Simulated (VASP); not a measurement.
Input for VASP

### INCAR
```
SYSTEM = SiOs3
PREC = Accurate
ENCUT = 400
EDIFF = 1E-6
NELM = 100
ALGO = Normal
LREAL = .FALSE.
LASPH = .TRUE.
ISMEAR = 1
SIGMA = 0.1
GGA = PE
LMAXMIX = 6
LWAVE = .FALSE.
LCHARG = .FALSE.
ISIF = 2
```

File POSCAR:
```
SiOs3
1
    3.2437290000     0.0000000000     3.2437290000
    0.0000000000     3.2437290000     3.2437290000
    3.2437290000     3.2437290000     0.0000000000
Si Os
1 3
Direct
  0.0000000000   0.0000000000   0.0000000000
  0.5000000000   0.5000000000   0.5000000000
  0.2500000000   0.2500000000   0.2500000000
  0.7500000000   0.7500000000   0.7500000000
```

**KPOINTS**
```
Automatic mesh
0
Gamma
6 6 6
0 0 0
```

POTCAR, in this order: Si Os (PBE.64 set). Program: vasp_std.

The run wrote:

**standard output**
```
 -----------------------------------------------------------------------------
|                                                                             |
|     EEEEEEE  RRRRRR   RRRRRR   OOOOOOO  RRRRRR      ###     ###     ###     |
|     E        R     R  R     R  O     O  R     R     ###     ###     ###     |
|     E        R     R  R     R  O     O  R     R     ###     ###     ###     |
|     EEEEE    RRRRRR   RRRRRR   O     O  RRRRRR       #       #       #      |
|     E        R   R    R   R    O     O  R   R                               |
|     E        R    R   R    R   O     O  R    R      ###     ###     ###     |
|     EEEEEEE  R     R  R     R  OOOOOOO  R     R     ###     ###     ###     |
|                                                                             |
|     ERROR: the triple product of the basis vectors is negative exchange     |
|     two basis vectors                                                       |
|                                                                             |
|       ---->  I REFUSE TO CONTINUE WITH THIS SICK JOB ... BYE!!! <----       |
|                                                                             |
 -----------------------------------------------------------------------------
```

Problem. From input and log, find the fault in this run and mend it.

Solution. The cause: the lattice vectors form a left-handed set. VASP stops with an error: ERROR: the triple product of the basis vectors is negative exchange two basis vectors ----> I REFUSE TO CONTINUE WITH THIS SICK JOB ... BYE!!! <---- To mend it, correct POSCAR.
### POSCAR
```
SiOs3
1
    0.0000000000     3.2437290000     3.2437290000
    3.2437290000     0.0000000000     3.2437290000
    3.2437290000     3.2437290000     0.0000000000
Si Os
1 3
Direct
  0.0000000000   0.0000000000   0.0000000000
  0.5000000000   0.5000000000   0.5000000000
  0.2500000000   0.2500000000   0.2500000000
  0.7500000000   0.7500000000   0.7500000000
```
The mended run (PBE GGA, plane waves, VASP's PBE PAW potentials (set 64)) converges, and its OSZICAR ends with
```
   1 F= -.35760254E+02 E0= -.35761029E+02  d E =0.232412E-02
```

The structure was generated: SiOs3 was put into the D03 type (Fm-3m), which need not be its known phase. The cell was not relaxed at this level.
